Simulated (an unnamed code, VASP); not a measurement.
**Cross-check of AlN between VASP and the unnamed code**

Aim: how closely do two programs agree when they are given the same cell, functional and k mesh? The cell is generated by rule, not measured, and may not be a known phase. The cell is taken from a series of runs on this material, whose earlier steps may have relaxed or scaled it; both programs get it as it stands.

Method: plane waves, with VASP 6.6.1 beside it; relaxation of cell and atoms at LDA, in the unnamed code.

The structure was built from a prototype and need not be the compound's stable phase.

## (1) The structure

The structure is orthorhombic, space group Cmme (No. 67). Conventional cell: a = 5.140 Å, b = 10.279 Å, c = 2.570 Å, α = 90.00°, β = 90.00°, γ = 90.00°. Al has 4 N at 1.94 Å nearest. Nearest to Al lie 4 N at 1.94 Å. Nearest to N lie 4 Al at 1.94 Å. Farther neighbours and most contacts between anions are not listed.

As a file:

```
Al N
1.0
    -2.56978    0.00000    0.00000
     0.00000    0.00000   -5.13956
     0.00000   -5.13956   -2.56978
Al N
4 4
Direct
  0.00000 0.75000 0.50000
  0.00000 0.25000 0.50000
  0.00000 0.50000 0.00000
  0.00000 0.00000 0.00000
  0.26652 0.62500 0.25000
  0.73348 0.12500 0.25000
  0.73348 0.37500 0.75000
  0.26652 0.87500 0.75000
```

## (2) the unnamed code: relaxation of cell and atoms, LDA

The unnamed code runs on its PAW soft_1 files.

The relaxed volume is the usual yardstick between codes: its relative difference is about their pressure difference at one cell divided by the bulk modulus.

input.yaml reads:

```yaml
crystal:
  lattice:
    - [-2.569778269, 0.0, 0.0]
    - [0.0, 0.0, -5.139556538]
    - [0.0, -5.139556538, -2.569778269]
  atoms:
    - { symbol: Al, position: [0.0, 0.75, 0.5] }
    - { symbol: Al, position: [0.0, 0.25, 0.5] }
    - { symbol: Al, position: [0.0, 0.5, 0.0] }
    - { symbol: Al, position: [0.0, 0.0, 0.0] }
    - { symbol: "N", position: [0.2665168208, 0.625, 0.25] }
    - { symbol: "N", position: [0.7334831792, 0.125, 0.25] }
    - { symbol: "N", position: [0.7334831792, 0.375, 0.75] }
    - { symbol: "N", position: [0.2665168208, 0.875, 0.75] }
kpoints:
  mp_grid: { grid: [14, 8, 8] }
hamiltonian:
  xc: lda
  pseudopotentials: { kind: paw, paw: { folder: soft_1 }, xc_functional: pbe }
scf:
  occupations: { method: methfessel_paxton, width: 0.2 }
output:
  forces: true
  stress: true
  eigenvalues: true
  write_density: true
  write_potential: true
  elf: true
  volumetric_format: npy
relax:
  adjacent_minimum: "off"
  f_tol: 0.002
  max_steps: 120
  cell: { stress_tol: 0.03 }
```

Command:

```console
> dft run input.yaml --threads 4 --pin off --max-ram 10240MiB --backend cpu --events-out ev --progress --plain --runs-dir out
```

Numbers of over 12 decimals in the logs are rounded to 6 here.

What it wrote:

```text
Engine: dft, aarch64-unknown-linux-gnu
Pseudopotentials: kind: paw
Pseudopotential: Al, paw, valence charge 3, recommended cutoff 420 eV (normal), soft_1/Al.paw
Pseudopotential: N, paw, valence charge 5, recommended cutoff 420 eV (normal), soft_1/N.paw
Functional definition: SPW92
  exchange = slater_x
  correlation = pw_c
Crystal: 8 atoms, lattice volume = 67.881 Å³
Basis set: ecut = 420 eV, 1361 PW (Γ)
Bands: 24, of which v1, the nominal top of the filled ones, is band 16 counted from 1 (15 counted from 0)
Symmetry: 8 space group operations
Space group: Cmme (ITA 67), of the structure as read, at distance tolerance 4.1e-5 Å
k-points: 168 of 896
Non-local potential: Al, projectors of the file, l = 0: 2, l = 1: 2, l = 2: 1
Non-local potential: N, projectors of the file, l = 0: 2, l = 1: 2, l = 2: 1
PAW form: soft (Blöchl's): semilocal exchange-correlation on the pseudo side does not see the compensation charge
PAW frozen core: Al, regenerated for the run's functional, and the local potential with it (the file was generated under x = pbe(κ = 0.804, μ = 0.219515), c = pbe(β = 0.066725))
PAW frozen core: N, regenerated for the run's functional, and the local potential with it (the file was generated under x = pbe(κ = 0.804, μ = 0.219515), c = pbe(β = 0.066725))
PAW one-centre angular grid: Al, 110 points (default); XC on 64 Gauss nodes
PAW one-centre angular grid: N, 110 points (default); XC on 64 Gauss nodes
Initial density: superposition of atomic densities (chi_scale 0.1, normalization cell, long waves kept (reshape's long-wave potential 0.00 eV rms))
Initial wavefunctions: pseudopotential atomic-orbital guess
Functional: x = slater, c = lda
SCF iter   1: F=—  HF=-3555.128274 eV  |F-HF|=—  |Δ(HF+E_count)|=         —  Δρ=1.35e-1  dr2=1.48e1  ethr=3.10e-3  ⟨swp⟩=6.2  Hψ=20216  notcnv=0
preconditioner: auto → none  [insulator: Δε(μ)=0.687 eV  Ē_g=13.715 eV  σ=0.200 eV  W_gap=1.04  n_scr=10 (ndim 8)  ℏωp=25.5 eV  f_vac=0.000  D(μ)=-0.00/eV (n_scr^D=0)  ε∞_Penn≈4.5]
SCF iter   2: F=—  HF=-3550.453375 eV  |F-HF|=—  |Δ(HF+E_count)|=    4.67e0  S|Δr|=    0.00e0  Δρ=3.22e-2  dr2=5.35e-1  ethr=3.10e-3  ⟨swp⟩=3.0  Hψ=9427  notcnv=0  defer=548
SCF iter   3: F=—  HF=-3550.223099 eV  |F-HF|=—  |Δ(HF+E_count)|=   2.30e-1  S|Δr|=    0.00e0  Δρ=1.17e-2  dr2=4.62e-2  ethr=1.67e-3  ⟨swp⟩=1.3  Hψ=4477  notcnv=0  defer=517
SCF iter   4: F=—  HF=-3550.199060 eV  |F-HF|=—  |Δ(HF+E_count)|=   2.40e-2  S|Δr|=    0.00e0  Δρ=6.83e-4  dr2=2.13e-4  ethr=1.44e-4  ⟨swp⟩=1.5  Hψ=4595  notcnv=0  defer=517
SCF iter   5: F=—  HF=-3550.199002 eV  |F-HF|=—  |Δ(HF+E_count)|=   5.85e-5  S|Δr|=    0.00e0  Δρ=1.84e-4  dr2=6.82e-5  ethr=6.67e-7  ⟨swp⟩=2.0  Hψ=5959  notcnv=0  defer=517
SCF iter   6: F=—  HF=-3550.198984 eV  |F-HF|=—  |Δ(HF+E_count)|=   1.78e-5  S|Δr|=    0.00e0  Δρ=7.03e-5  dr2=8.88e-6  ethr=2.13e-7  ⟨swp⟩=2.0  Hψ=5678  notcnv=0  defer=517
SCF iter   7: F=—  HF=-3550.198981 eV  |F-HF|=—  |Δ(HF+E_count)|=   2.26e-6  S|Δr|=    0.00e0  Δρ=1.82e-5  dr2=5.37e-7  ethr=2.78e-8  ⟨swp⟩=2.4  Hψ=5247  notcnv=0  defer=517
SCF iter   8: F=-3550.198981 eV  HF=-3550.198981 eV  |F-HF|=6.85e-9  |Δ(HF+E_count)|=   1.35e-7  S|Δr|=    0.00e0  Δρ=2.58e-6  dr2=8.43e-9  ethr=3.13e-10  ⟨swp⟩=14.8  Hψ=27930  notcnv=0
SCF 1 converged in 8 iterations: F = -3550.198981 eV  dr2 = 8.43e-9
  greatest PAW one-centre occupation: 0.791 electrons in one spin orbital (limit 2), on the N atom at site 7 (counted from 0), in its partial waves of l = 0
relax step   1: F+E_penalty+E_count = -3550.19898134 eV  Δ(F+E_penalty+E_count) = +0.000e0 eV  max|allowed force component| = 5.930e-1 eV/Å  Δτ_max = 0.0000 Å  P = +13.681 GPa  Ω = 67.881 Å³  (8 SCF iters, dr2 threshold 1.00e-7 eV, accepted)
[...]
relax step  22: F+E_penalty+E_count = -3553.51797048 eV  Δ(F+E_penalty+E_count) = -4.103e-3 eV  max|allowed force component| = 2.785e-4 eV/Å  Δτ_max = 0.0000 Å  P = +0.018 GPa  Ω = 94.114 Å³  stress off target by 6.82e-2 GPa  SCF on the basis re-selected at this cell (its energy is not comparable with the rows above)  (5 SCF iters)
[...]
relax step  23: F+E_penalty+E_count = -3553.51773833 eV  Δ(F+E_penalty+E_count) = +2.322e-4 eV  max|allowed force component| = 1.323e-4 eV/Å  Δτ_max = 0.0009 Å  P = +0.004 GPa  Ω = 94.246 Å³  energy of the carried Pulay correction = -2.608e-4 eV  (5 SCF iters, dr2 threshold 1.16e-8 eV, accepted)
[...]
relax step  24: F+E_penalty+E_count = -3553.51803518 eV  Δ(F+E_penalty+E_count) = -2.969e-4 eV  max|allowed force component| = 1.483e-4 eV/Å  Δτ_max = 0.0000 Å  P = +0.005 GPa  Ω = 94.246 Å³  stress off target by 1.46e-2 GPa  SCF on the basis re-selected at this cell (its energy is not comparable with the rows above)  (4 SCF iters)
basis re-selected at this cell: Δ(F+E_penalty+E_count) = -2.969e-4 eV, ΔP = +0.001 GPa vs the last step (what re-selecting the basis moved, of the pressure what is left beyond the Pulay correction that the steps carried, after the strain that the cell walked since its last selection, with what the two solves' SCF thresholds leave and, on support functions, any second-order correction that the steps lacked; it is no m [...]
SCF converged after 4 iterations
Stability not checked: this state was not tested for a lower state beside it, because cold or Methfessel-Paxton smearing, or corrected tetrahedra, fill the levels in a way that the test cannot read (fill_not_monotonic; see scf.lower_state_search)
Free energy (F): -3553.518035 eV
Harris-Foulkes:  -3553.518035 eV  (|F-HF|=9.09e-13)
Internal energy: -3553.518035 eV  (E = F + TS)
E sigma→0 (E₀):  -3553.518035 eV
Fermi energy:    6.983981 eV
Step filling:    the computed levels leave a gap of 1.6228 eV = 8.1 smearing widths at the electron count; against every level under it full and every level over it empty, smearing changes F+E_penalty+E_count by +1.64e-8 meV and its σ→0 estimate by -1.26e-7 meV
--- Per-component energies (eV) ---
  E_band       = 11.241964
  E_kinetic    = 626.649099
  E_local      = -1055.942534  (includes V_loc(G=0)·N_el)
  E_nonlocal   = 185.716313
  E_hartree    = 390.768136
  E_xc         = -390.882034
  E_vxc        = -425.333839  (∫ρ·V_xc dr)
  E_paw        = -2257.650982  (= ΣΔE_a)
  E_vpaw       = -101.386744  (= ΣTr[D̂ρ^β])
  E_aug_tail   = 0.003423  (compensation charges beyond the density's cutoff)
  E_ewald      = -1052.722499
  E_core_change = 0.543042  (= ΣΔE_core)
  E_smearing   = 0.000000  (= −TS)
  E_closure    = 0.000000  (closes the sum)
  Σ components = -3553.518035   (vs F -3553.518035, Δ=0.00e0)
--- Forces (eV/Å), atoms counted from 1 ---
  atom   1  Al     0.00000000     0.00000000     0.00000000
  atom   2  Al     0.00000000     0.00000000     0.00000000
  atom   3  Al     0.00000000     0.00000000    -0.00000000
  atom   4  Al     0.00000000     0.00000000     0.00000000
  atom   5  N      0.00014834     0.00001024     0.00000000
  atom   6  N     -0.00014834     0.00001024     0.00000000
  atom   7  N     -0.00014834    -0.00001024     0.00000000
  atom   8  N      0.00014834    -0.00001024     0.00000000
  max |Σ_I F_I| component: 7.89e-31 eV/Å
--- Stress (GPa, compression-positive) ---
        0.014591       0.000000       0.000000
        0.000000       0.000540       0.000000
        0.000000       0.000000      -0.000261
  P = ⅓ Tr σ = 0.0050 GPa (0.050 kbar)
--- Band table (eV; the first three rows and the last of 168) ---
  k-point 0: bands = [... 12 lower, 5.0957, 5.3743, 5.5626, 6.0551, 7.7780, 11.0721, 11.4149, 11.6908, ... 4 higher]
  k-point 1: bands = [... 12 lower, 5.0937, 5.3757, 5.4831, 5.9179, 7.9907, 10.5091, 11.5913, 11.5914, ... 4 higher]
  k-point 2: bands = [... 12 lower, 5.0889, 5.3669, 5.3793, 5.7423, 8.4028, 9.8344, 10.8648, 11.3880, ... 4 higher]
  k-point 167: bands = [... 12 lower, 3.7965, 4.2388, 5.0180, 5.7529, 8.8871, 10.3479, 10.8786, 11.2434, ... 4 higher]
--- Relaxed structure (20 steps of the walk, 18 accepted, 4 SCFs on fresh bases) ---
  F+E_penalty+E_count = -3553.51803518 eV   max|allowed force component| = 1.483e-4 eV/Å   (the final SCF, on the basis selected at the relaxed cell)
  cell:  # Å, volume = 94.2458 Å³
    - [-3.512296, 0.0, 0.0]
    - [0.0, 0.0, -5.136914]
    - [0.0, -5.223584, -2.568457]
  atoms:
    - { symbol: Al, position: [1.0231195041198897e-18, 0.750000, 0.500000] }
    - { symbol: Al, position: [1.0231195041198897e-18, 0.250000, 0.500000] }
    - { symbol: Al, position: [1.0231195041198897e-18, 0.500000, 0] }
    - { symbol: Al, position: [1.0231195041198897e-18, 0, 0] }
    - { symbol: N, position: [0.127900, 0.623329, 0.253342] }
    - { symbol: N, position: [0.872100, 0.123329, 0.253342] }
    - { symbol: N, position: [0.872100, 0.376671, 0.746658] }
    - { symbol: N, position: [0.127900, 0.876671, 0.746658] }
```

It took 2.1 min on 4 threads of Arm Neoverse V1, shared host; peak memory 0.6 GiB.

(Part 1 of 2 ends here.)

[Lines on the potential files, build, host, timing and source positions are cut from VASP's logs without a mark.]

[Logs are printed without paths, hosts, clocks, repeated set-up lines and the standing remarks that a program may print on its own settings, such as how far it seeks lower states.]

[Hosts, paths, dates, database ids (printed as entryN), source tags and the programs' standing remarks are cut or masked in the printed files.]
